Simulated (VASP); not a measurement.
Here is the system:

```xyz
5
Lattice="-2.7852 2.7852 2.7852 2.7852 -2.7852 2.7852 2.7852 2.7852 -2.7852" Properties=species:S:1:pos:R:3 pbc="T T T"
Ge     0.0000     0.0000     0.0000
F      1.7945    -1.7945     1.7945
F      0.9907     0.9907     0.9907
F     -1.7945     1.7945     1.7945
F      1.7945     1.7945    -1.7945
```

Method: PBE GGA, VASP's PBE PAW potentials (set 64) (plane waves; VASP). Settings: 500 eV cut-off, 5×5×5 Γ-centred mesh, Gaussian smearing of 0.050 eV, potentials Ge_d F.

Q: Estimate the energy per atom (σ→0).

A: 
```yaml
energy per atom (σ→0): -4.678 eV/atom
```

Only differences to runs with the same potentials and settings are physical.

The structure comes from a computed database's GeF4 entry (I-43m); how it stands against other phases isn't given here. It was relaxed first, which changed the volume by +15 %. The start is the result of an earlier pass.
